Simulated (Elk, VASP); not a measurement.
A VASP calculation is set up with these files.

**POSCAR**
```
AlB2
1
    1.5159870000    -2.6257660000     0.0000000000
    1.5159870000     2.6257660000     0.0000000000
    0.0000000000     0.0000000000     3.2837980000
Al B
1 2
Direct
  0.0000000000   0.0000000000   0.0000000000
  0.3333330000   0.6666670000   0.5000000000
  0.6666670000   0.3333330000   0.5000000000
```

**INCAR**
```
SYSTEM = AlB2
PREC = Accurate
ENCUT = 400
EDIFF = 1E-6
NELM = 100
ALGO = Normal
LREAL = .FALSE.
LASPH = .TRUE.
ISMEAR = 0
SIGMA = 0.136
GGA = PE
LWAVE = .FALSE.
LCHARG = .FALSE.
ISIF = 2
```

File KPOINTS:
```
Automatic mesh
0
Gamma
5 5 4
0 0 0
```

POTCAR, in this order: Al B (PBE.64 set). Program: vasp_std.

Write an input for Elk that does the same calculation.

One input that does it (PBE, all-electron FP-LAPW, Elk's shipped species files, default APW+lo basis):
```
tasks
  0

xctype
  20

rgkmax
  7.0

rmtscf
  0.85

stype
  0

swidth
  0.00499791

scale
  5.729599923

avec
    0.5000000000   -0.8660254038    0.0000000000
    0.5000000000    0.8660254038    0.0000000000
    0.0000000000    0.0000000000    1.0830562259

atoms
  2   : nspecies
  'Al.in'   : spfname
  1   : natoms; atposl, bfcmt below
  0.0000000000  0.0000000000  0.0000000000    0.0 0.0 0.0
  'B.in'   : spfname
  2   : natoms; atposl, bfcmt below
  0.3333333333  0.6666666667  0.5000000000    0.0 0.0 0.0
  0.6666666667  0.3333333333  0.5000000000    0.0 0.0 0.0

ngridk
  5 5 4
```
Both inputs were run and reached self-consistency, which says nothing on mesh or cut-off. Potentials, basis and cut-offs are each code's own, so they don't translate, and total energies aren't comparable.

VASP also gives the stress here, which the Elk input doesn't ask for.

The structure is a typed AlB2 crystal (P6/mmm). The cell was not relaxed at this level, and it may have been scaled.
